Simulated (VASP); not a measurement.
PbTe (rock salt): the LDA highest Γ mode (no LO-TO splitting) against the volume, with the cell scaled uniformly; LDA's own equilibrium is at 32.510 Å³/atom. VASP (PAW), 400 eV cut-off, 12×12×12 Γ-centred mesh, Gaussian smearing of 0.010 eV, potentials Te Pb_d.   Fit ln ω as a straight line in ln V.

```tsv
V (Å³/atom)	ln(ω/cm⁻¹)
29.584	4.3751
30.56	4.2456
31.535	4.0810
32.51	3.8703
33.486	3.5499
34.461	2.8082
```

Q: Fit the rows as the text says and predict the value at 28.609.

A: The slope is -9.42, so 9.42 is only a mean mode Grüneisen parameter over these volumes: the true one grows steeply with volume as the mode softens. The line misses the rows by up to 0.3098 and gives 4.8702 at 28.609. The run gave 4.4877, -0.3825 from the line.

Left out are failed runs and those whose mesh is unfit for this quantity.

The compound is PbTe in the rock salt structure.
